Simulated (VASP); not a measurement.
# LaP (P4/mmm) in VASP: further runs

The runs below take LaP through single point, relaxation of cell and atoms, with PBE.

Program: VASP 6.6.1. These are calculated values, not measurements. Logs are shortened: lines on timing, memory, paths and dates and some standing lists are left out, and cuts for length are marked.

## (1) The crystal as given

The structure is tetragonal, space group P4/mmm (No. 123). The conventional cell has a = 3.534 Å, b = 3.534 Å, c = 3.051 Å, α = 90.00°, β = 90.00°, γ = 90.00°. La (site symmetry 4/mmm) is surrounded by 8 P at 2.93 Å and 2 La at 3.05 Å. P (site symmetry 4/mmm) has 8 La at 2.93 Å and 2 P at 3.05 Å as nearest neighbours.

The cell was built by a generator and needn't be a form met in nature.

## (2) Single point, PBE

Input file INCAR:

```
SYSTEM = LaP
ALGO = Fast
EDIFF = 1E-6
ENCUT = 520
GGA = PE
ISIF = 2
ISMEAR = 0
LASPH = .True.
LCHARG = .False.
LREAL = .False.
LWAVE = .False.
NBANDS = 15
NELM = 60
PREC = Accurate
SIGMA = 0.05
```

Input file KPOINTS:

```
k-points
0
Gamma
  12 12 14
  0 0 0
```

Input file POSCAR:

```
LaP
1.0
    3.5339024821      0.0000000000      0.0000000000
    0.0000000000      3.5339024821      0.0000000000
    0.0000000000      0.0000000000      3.0511707836
La P
1 1
Direct
    0.0000000000      0.0000000000      0.0000000000
    0.5000000000      0.5000000000      0.5000000000
```

Potentials or basis: VASP PAW PBE potentials, release 64 (La, P).

Run with:

```
> cat potpaw_PBE.64/La/POTCAR potpaw_PBE.64/P/POTCAR > POTCAR
> mpirun -np 1 vasp_std > vasp.out
```

OUTCAR:

```text
SYSTEM = LaP
   EDIFF = 1E-6
   ENCUT = 520
   GGA = PE
   ISIF = 2
   ISMEAR = 0
   LASPH = .True.
   LREAL = .False.
   NELM = 60
   PREC = Accurate

 ion  position               nearest neighbor table
   1  0.000  0.000  0.000-   2 2.93   2 2.93   2 2.93   2 2.93   2 2.93   2 2.93   2 2.93   2 2.93

   2  0.500  0.500  0.500-   1 2.93   1 2.93   1 2.93   1 2.93   1 2.93   1 2.93   1 2.93   1 2.93

  LATTYP: Found a simple tetragonal cell.
 ALAT       =     3.5339024821
 C/A-ratio  =     0.8633998247

  Lattice vectors:

 A1 = (   3.5339024821,   0.0000000000,   0.0000000000)
 A2 = (   0.0000000000,   3.5339024821,   0.0000000000)
 A3 = (   0.0000000000,   0.0000000000,   3.0511707836)

Analysis of symmetry for initial positions (statically):
=====================================================================
 Subroutine PRICEL returns:
 Original cell was already a primitive cell.

 Routine SETGRP: Setting up the symmetry group for a
 simple tetragonal supercell.

 Subroutine GETGRP returns: Found 16 space group operations
 (whereof 16 operations were pure point group operations)
 out of a pool of 16 trial point group operations.

The static configuration has the point symmetry D_4h.

Analysis of symmetry for dynamics (positions and initial velocities):
=====================================================================
 Subroutine PRICEL returns:
 Original cell was already a primitive cell.

 Routine SETGRP: Setting up the symmetry group for a
 simple tetragonal supercell.

 Subroutine GETGRP returns: Found 16 space group operations
 (whereof 16 operations were pure point group operations)
 out of a pool of 16 trial point group operations.

The dynamic configuration has the point symmetry D_4h.

 Subroutine INISYM returns: Found 16 space group operations
 (whereof 16 operations are pure point group operations),
 and found     1 'primitive' translations

----------------------------------------------------------------------------------------

                                     Primitive cell

  volume of cell :      38.1044

  direct lattice vectors                    reciprocal lattice vectors
     3.533902482  0.000000000  0.000000000     0.282973287  0.000000000  0.000000000
     0.000000000  3.533902482  0.000000000     0.000000000  0.282973287  0.000000000
     0.000000000  0.000000000  3.051170784     0.000000000  0.000000000  0.327743044

  length of vectors
     3.533902482  3.533902482  3.051170784     0.282973287  0.282973287  0.327743044

  position of ions in fractional coordinates (direct lattice)
     0.000000000  0.000000000  0.000000000
     0.500000000  0.500000000  0.500000000

  ion indices of the primitive-cell ions
   primitive index   ion index
                 1           1
                 2           2

----------------------------------------------------------------------------------------

 KPOINTS: k-points

Automatic generation of k-mesh.
 Grid dimensions read from file:
 generate k-points for:   12   12   14

 Generating k-lattice:

  Cartesian coordinates                     Fractional coordinates (reciprocal lattice)
     0.023581107  0.000000000  0.000000000     0.083333333  0.000000000  0.000000000
     0.000000000  0.023581107  0.000000000     0.000000000  0.083333333  0.000000000
     0.000000000  0.000000000  0.023410217     0.000000000  0.000000000  0.071428571

  Length of vectors
     0.023581107  0.023581107  0.023410217

  Shift w.r.t. Gamma in fractional coordinates (k-lattice)
     0.000000000  0.000000000  0.000000000

 Subroutine IBZKPT returns following result:
 ===========================================

 Found    224 irreducible k-points:

 Following reciprocal coordinates:
            Coordinates               Weight
  0.000000  0.000000  0.000000      1.000000
  0.083333  0.000000  0.000000      4.000000
  0.166667  0.000000  0.000000      4.000000
  0.250000  0.000000  0.000000      4.000000
  0.333333  0.000000  0.000000      4.000000
  0.416667  0.000000  0.000000      4.000000
[... 16 lines left out ...]
  0.333333  0.333333  0.000000      4.000000
  0.416667  0.333333  0.000000      8.000000
 [... further k-points ...]
   k-points           NKPTS =    224   k-points in BZ     NKDIM =    224   number of bands    NBANDS=     15
   number of dos      NEDOS =    301   number of ions     NIONS =      2
   total plane-waves  NPLWV =  18816
   dimension x,y,z NGX =    28 NGY =   28 NGZ =   24
   dimension x,y,z NGXF=    56 NGYF=   56 NGZF=   48
   ions per type =               1   1
   NGX,Y,Z   is equivalent  to a cutoff of  13.17, 13.17, 13.08 a.u.
   NGXF,Y,Z  is equivalent  to a cutoff of  26.34, 26.34, 26.15 a.u.
 SYSTEM =  LaP
   PREC   = accura    normal or accurate (medium, high low for compatibility)
   ISTART =      0    job   : 0-new  1-cont  2-samecut
   ICHARG =      2    charge: 1-file 2-atom 10-const
   ISPIN  =      1    spin polarized calculation?
   LNONCOLLINEAR =      F non collinear calculations
   LSORBIT =      F    spin-orbit coupling
   LASPH  =      T    aspherical Exc in radial PAW
   ENCUT  =  520.0 eV  38.22 Ry    6.18 a.u.   6.57  6.57  5.67*2*pi/ulx,y,z
   NELM   =     60;   NELMIN=  2; NELMDL= -5     # of ELM steps
   EDIFF  = 0.1E-05   stopping-criterion for ELM
   LREAL  =      F    real-space projection
   EDIFFG = 0.1E-04   stopping-criterion for IOM
   NSW    =      0    number of steps for IOM
   IBRION =     -1    ionic relax: 0-MD 1-quasi-New 2-CG
   NFREE  =      0    steps in history (QN), initial steepest desc. (CG)
   ISIF   =      2    stress and relaxation
   ISYM   =      2    0-nonsym 1-usesym 2-fastsym
   POTIM  = 0.5000    time-step for ionic-motion
   TEBEG  =    0.0;   TEEND  =   0.0 temperature during run
   PSTRESS=    0.0 pullay stress
   NELECT =      16.0000    total number of electrons
   NUPDOWN=      -1.0000    fix difference up-down
   EMIN   =  10.00;   EMAX   =-10.00  energy-range for DOS
   EFERMI =   0.00;   METHOD = LEGACY
   ISMEAR =     0;   SIGMA  =   0.05  broadening in eV -4-tet -1-fermi 0-gaus
   EFERMI_NEDOS =   21; number of points for ismear=-14 and -15
   IALGO  =     68    algorithm
   IMIX   =      4    mixing-type and parameters
     AMIX     =   0.40;   BMIX     =  1.00
     AMIX_MAG =   1.60;   BMIX_MAG =  1.00
  volume/ion in A,a.u.               =      19.05       128.57
  Fermi-wavevector in a.u.,A,eV,Ry     =   1.225903  2.316622 20.447371  1.502839
  Thomas-Fermi vector in A             =   2.360924
   LORBIT       =      0    0 simple, 1 ext, 2 COOP (PROOUT), +10 PAW based schemes
   GGA     = PE    functional components
   LHFCALC =     F    Hartree Fock is set to
   AEXX    =    0.0000 exact exchange contribution
   IVDW    =     0    specifies the selected vdW correction
   LEPSILON=     F    determine dielectric tensor
   LRPA    =     F    only Hartree local field effects (RPA)
 non-spin polarized calculation
 RMM-DIIS sequential band-by-band and
 Gauss-broadening in eV      SIGMA  =   0.05
  energy-cutoff  :      520.00
  volume of cell :       38.10
 maximum number of plane-waves:      1048
 NGX is ok and might be reduce to    28
   NGX = 13   NGY = 13   NGZ = 11

 number of electron      15.9999998 magnetization

 Free energy of the ion-electron system (eV)
  ---------------------------------------------------
  ext. energy  EPLUGINS =         0.00000000
  ---------------------------------------------------
  free energy    TOTEN  =       -12.00641686 eV

  energy without entropy =      -12.00557666  energy(sigma->0) =      -12.00599676

 E-fermi :  11.6574     XC(G=0): -11.4647

 val. band max:       11.6551318238   @ k =   0.5000   0.0000   0.5000
 cond. band min:      11.6667226971   @ k =   0.5000   0.2500   0.1429
 fundamental gap:      0.0115908733
 Fermi energy:        11.6573817641

 k-point     1 :       0.0000    0.0000    0.0000
  band No.  band energies     occupation
      1     -20.8190      2.00000
      2      -4.1246      2.00000
      3      -4.1246      2.00000
      4      -2.8884      2.00000
      5       0.2848      2.00000
      6       9.6668      2.00000
      7      10.1825      2.00000
      8      11.2209      2.00000
      9      11.2209      2.00000
     10      13.0108      0.00000
     11      14.2328      0.00000
     12      14.2328      0.00000
     13      14.7026      0.00000
     14      14.9780      0.00000
     15      15.6839      0.00000

 k-point     2 :       0.0833    0.0000    0.0000
  band No.  band energies     occupation
      1     -20.8084      2.00000
      2      -4.3059      2.00000
      3      -4.1100      2.00000
      4      -2.8784      2.00000
      5       0.4791      2.00000
      6       9.6319      2.00000
      7      10.2007      2.00000
      8      11.0202      2.00000
      9      11.2256      2.00000
     10      12.9518      0.00000
     11      14.1875      0.00000
     12      14.2038      0.00000
     13      14.7053      0.00000
     14      14.9622      0.00000
     15      15.2655      0.00000

 k-point     3 :       0.1667    0.0000    0.0000
  band No.  band energies     occupation
      1     -20.7791      2.00000
      2      -4.7419      2.00000
      3      -4.0696      2.00000
      4      -2.8508      2.00000
      5       0.9639      2.00000
      6       9.2406      2.00000
      7      10.3091      2.00000
      8      10.5328      2.00000
      9      11.5709      1.98561
     10      12.7813      0.00000
     11      14.0536      0.00000
     12      14.1644      0.00000
     13      14.7128      0.00000
     14      14.9209      0.00000
     15      15.1172      0.00000

 k-point     4 :       0.2500    0.0000    0.0000
  band No.  band energies     occupation
      1     -20.7385      2.00000
      2      -5.2453      2.00000
      3      -4.0133      2.00000
      4      -2.8128      2.00000
      5       1.5754      2.00000
      6       8.4725      2.00000
      7       9.9675      2.00000
      8      10.5387      2.00000
      9      12.3664      0.00000
     10      12.5334      0.00000
     11      13.8380      0.00000
     12      14.1541      0.00000
     13      14.7231      0.00000
     14      14.8682      0.00000
     15      15.0677      0.00000
[... 307 lines left out ...]
 k-point    22 :       0.5000    0.2500    0.0000
  band No.  band energies     occupation
      1     -20.5831      2.00000
      2      -5.7667      2.00000
      3      -4.7117      2.00000
      4      -2.6715      2.00000
      5       1.7331      2.00000
      6       8.2346      2.00000
      7       9.5130      2.00000
      8      11.7319      0.03496
      9      12.3868      0.00000
     10      13.8897      0.00000
     11      13.8974      0.00000
     12      14.3897      0.00000
     13      14.8385      0.00000
     14      14.8924      0.00000
     15      14.9333      0.00000

 k-point    23 :       0.3333    0.3333    0.0000
  band No.  band energies     occupation
      1     -20.5847      2.00000
      2      -5.3600      2.00000
      3      -5.1157      2.00000
      4      -2.6735      2.00000
      5       1.5361      2.00000
      6       8.3950      2.00000
      7       9.9028      2.00000
      8      11.7869      0.00025
      9      12.5331      0.00000
     10      13.7547      0.00000
     11      13.8752      0.00000
     12      14.5181      0.00000
     13      14.7971      0.00000
     14      14.8734      0.00000
     15      14.9213      0.00000

 k-point    24 :       0.4167    0.3333    0.0000
  band No.  band energies     occupation
      1     -20.5565      2.00000
      2      -5.5122      2.00000
      3      -5.1028      2.00000
      4      -2.6484      2.00000
      5       1.2920      2.00000
      6       8.7918      2.00000
      7       9.8450      2.00000
      8      11.8218      0.00000
      9      12.5828      0.00000
     10      13.8463      0.00000
     11      14.0138      0.00000
     12      14.5801      0.00000
     13      14.8139      0.00000
     14      14.9169      0.00000
     15      15.0088      0.00000

 [... further k-points ...]
[... 5 lines left out ...]
  --------------------------------------------------------------------------------------
  -------------------------------------------------------------------------------------
  Total        5.9039514      5.9039514      5.9092251      0.0000000      0.0000000      0.0000000
  in kB      248.2434048    248.2434048    248.4651461      0.0000000      0.0000000      0.0000000
  external PRESSURE =     248.3173186 kB  Pullay stress =       0.0000000 kB

 VOLUME and BASIS-vectors are now :
 -----------------------------------------------------------------------------
  energy-cutoff  :      520.00
  volume of cell :       38.10
      direct lattice vectors                 reciprocal lattice vectors
     3.533902482  0.000000000  0.000000000     0.282973287  0.000000000  0.000000000
     0.000000000  3.533902482  0.000000000     0.000000000  0.282973287  0.000000000
     0.000000000  0.000000000  3.051170784     0.000000000  0.000000000  0.327743044

 POSITION                                       TOTAL-FORCE (eV/Angst)
 -----------------------------------------------------------------------------------
      0.00000      0.00000      0.00000         0.000000      0.000000      0.000000
      1.76695      1.76695      1.52559         0.000000      0.000000      0.000000
 -----------------------------------------------------------------------------------
    total drift:                               -0.000000      0.000000      0.000000

  FREE ENERGIE OF THE ION-ELECTRON SYSTEM (eV)
  ---------------------------------------------------
  free  energy   TOTEN  =       -12.0064168613 eV

  energy  without entropy=      -12.0055766624  energy(sigma->0) =      -12.00599676
```

Run time: 2.4 min. Hardware: 1 thread of Intel Xeon Platinum 8375C at 2.90GHz (Ice Lake), shared host; peak memory 0.28 GiB.

Results:

| Item | Value |
| --- | --- |
| Free energy | -12.0064 eV |
| Pressure | 24.8 GPa |
| Band gap on the k mesh | none (metal or under the smearing width) |

Levels at points of the mesh, in eV from the Fermi level:
| k point | band 5 | band 6 | band 7 | band 8 | band 9 | band 10 | band 11 | band 12 |
| --- | --- | --- | --- | --- | --- | --- | --- | --- |
| (0.00, 0.00, 0.00) | -11.37 | -1.99 | -1.47 | -0.44 | -0.44 | 1.35 | 2.58 | 2.58 |
| (0.50, 0.00, 0.00) | -8.75 | -4.95 | -2.62 | -0.46 | 0.36 | 1.51 | 2.49 | 2.53 |
| (0.50, 0.50, 0.00) | -10.98 | -1.69 | -1.69 | -0.18 | 1.18 | 2.50 | 2.50 | 3.13 |
| (0.00, 0.00, 0.50) | -8.46 | -5.36 | -2.13 | -2.13 | 0.37 | 1.32 | 2.71 | 2.74 |
| (0.50, 0.00, 0.50) | -10.02 | -2.90 | -1.98 | -0.54 | 0.00 | 0.95 | 1.87 | 2.48 |
| (0.50, 0.50, 0.50) | -8.58 | -5.60 | -5.39 | -5.39 | 2.73 | 2.99 | 2.99 | 3.20 |

Caveat: so large a pressure means that the cell lies far from this level's equilibrium, or that cutoff or potentials fall short. The run has no spin-orbit coupling, so splittings on La are missing.

## (3) Single point, PBE

This run uses another cell than the first one, of 18.01 Å³/atom, 0.945 times its volume.

Input file INCAR:

```
ALGO = Normal
EDIFF = 1E-6
ENCUT = 520
GGA = PE
ISIF = 2
ISMEAR = 0
LASPH = True
LCHARG = False
LREAL = False
LWAVE = False
NBANDS = 15
NELM = 80
PREC = Accurate
SIGMA = 0.05
```

Input file KPOINTS:

```
k-points
0
Gamma
  12 12 14
```

Input file POSCAR:

```
LaP
1.0
    3.4760789522      0.0000000000      0.0000000000
    0.0000000000      3.4760789522      0.0000000000
    0.0000000000      0.0000000000      2.9807770578
La P
1 1
Direct
    0.0000000000      0.0000000000      0.0000000000
    0.5000000000      0.5000000000      0.5000000000
```

Potentials or basis: VASP PAW PBE potentials, release 64 (La, P).

Run with:

```
> cat potpaw_PBE.64/La/POTCAR potpaw_PBE.64/P/POTCAR > POTCAR
> mpirun -np 1 vasp_std > vasp.out
```

Run time: 93 s. Hardware: 1 thread of Intel Xeon Platinum 8375C at 2.90GHz (Ice Lake), shared host; peak memory 0.28 GiB.

Results (log left out):

* Free energy: -11.6196 eV
* Pressure: 34.9 GPa
* Band gap on the k mesh: none (metal or under the smearing width)

Levels at points of the mesh, in eV from the Fermi level:
```csv
k point,band 4,band 5,band 6,band 7,band 8,band 9,band 10,band 11,band 12,band 13
"(0.00, 0.00, 0.00)",-14.23,-11.57,-2.26,-1.59,-0.39,-0.39,1.57,2.69,2.69,3.24
"(0.50, 0.00, 0.00)",-14.05,-8.61,-5.09,-2.83,-0.52,0.48,1.48,2.60,2.65,3.29
"(0.50, 0.50, 0.00)",-13.90,-11.31,-1.52,-1.52,-0.09,1.30,2.61,2.61,3.32,3.32
"(0.00, 0.00, 0.50)",-15.03,-8.38,-5.58,-2.30,-2.30,0.32,1.22,2.82,2.87,2.87
"(0.50, 0.00, 0.50)",-14.84,-10.24,-2.96,-2.01,-0.62,-0.02,0.83,1.81,2.65,3.04
"(0.50, 0.50, 0.50)",-16.25,-8.63,-5.96,-5.72,-5.72,2.88,3.19,3.19,3.40,3.67
```

Caveat: the pressure on the cell as given is tens of GPa. Spin-orbit coupling is left out, which matters for the levels of La.

(Part 1 of 2 ends here.)
